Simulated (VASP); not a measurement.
Output of a VASP run:

OSZICAR:
```
       N       E                     dE             d eps       ncg     rms          rms(c)
DAV:   1     0.356660888575E+02    0.35666E+02   -0.50632E+03  4464   0.967E+02
DAV:   2    -0.514122446660E+01   -0.40807E+02   -0.39939E+02  4675   0.184E+02
DAV:   3    -0.548034446472E+01   -0.33912E+00   -0.33776E+00  5009   0.196E+01
DAV:   4    -0.548214141884E+01   -0.17970E-02   -0.17968E-02  5082   0.135E+00
DAV:   5    -0.548216259433E+01   -0.21175E-04   -0.21176E-04  5073   0.125E-01    0.684E+00
DAV:   6    -0.521713893566E+01    0.26502E+00   -0.12973E+00  4488   0.107E+01    0.337E+00
DAV:   7    -0.520938383424E+01    0.77551E-02   -0.29741E-03  4723   0.626E-01    0.187E+00
DAV:   8    -0.520602391419E+01    0.33599E-02   -0.97939E-04  4644   0.252E-01    0.268E-02
DAV:   9    -0.520603115787E+01   -0.72437E-05   -0.84034E-06  5618   0.311E-02    0.109E-02
DAV:  10    -0.520603402865E+01   -0.28708E-05   -0.12455E-06  4846   0.127E-02    0.179E-03
DAV:  11    -0.520603394193E+01    0.86712E-07   -0.33197E-08  3373   0.175E-03
   1 F= -.52060339E+01 E0= -.52054464E+01  d E =-.176271E-02
```

OUTCAR:
```
------------------------ aborting loop because EDIFF is reached ----------------------------------------
  FORCE on cell =-STRESS in cart. coord.  units (eV):
  Direction    XX          YY          ZZ          XY          YZ          ZX
  --------------------------------------------------------------------------------------
  Total       -0.1130401     -0.1130401     -0.0959367      0.0000000     -0.0000000      0.0000000
  in kB      -11.7434164    -11.7434164     -9.9665883      0.0000000     -0.0000000      0.0000000
  external PRESSURE =     -11.1511403 kB  Pullay stress =       0.0000000 kB
  volume of cell :       15.42
      direct lattice vectors                 reciprocal lattice vectors
     0.000000000  1.978920183  1.969074809    -0.252663045  0.252663045  0.253926361
     1.978920183  0.000000000  1.969074809     0.252663045 -0.252663045  0.253926361
     1.978920183  1.978920183  0.000000000     0.252663045  0.252663045 -0.253926361
 POSITION                                       TOTAL-FORCE (eV/Angst)
 -----------------------------------------------------------------------------------
      0.00000      0.00000      0.00000        -0.000000     -0.000000      0.000000
 -----------------------------------------------------------------------------------
    total drift:                               -0.000000     -0.000000     -0.000000
  FREE ENERGIE OF THE ION-ELECTRON SYSTEM (eV)
  ---------------------------------------------------
  free  energy   TOTEN  =        -5.2060339419 eV

  energy  without entropy=       -5.2042712362  energy(sigma->0) =       -5.20544637
```
(Selected blocks of OUTCAR.)

**POSCAR**
```
Pd
1
    0.0000000000     1.9789201826     1.9690748086
    1.9789201826     0.0000000000     1.9690748086
    1.9789201826     1.9789201826     0.0000000000
Pd
1
Direct
  0.0000000000   0.0000000000   0.0000000000
```

Q: Reconstruct the remaining input files.

A: Several could match; the one computed here: the input of the run itself, PBE GGA, plane waves, VASP's PBE PAW potentials (set 64).

### KPOINTS
```
Automatic mesh
0
Gamma
  14 14 14
```

### INCAR
```
SYSTEM = Pd
PREC = Accurate; ENCUT = 480; LREAL = .False.
LASPH = .True.
EDIFF = 1E-7; NELM = 100; ALGO = Normal
LMAXMIX = 4
ISMEAR = 1; SIGMA = 0.1
GGA = PE
ISIF = 2
LWAVE = .False.; LCHARG = .False.
```

POTCAR, in this order: Pd (PBE.64 set). Program: vasp_std.

The compound is Pd in the fcc structure. This cell was strained or had an atom moved on purpose.
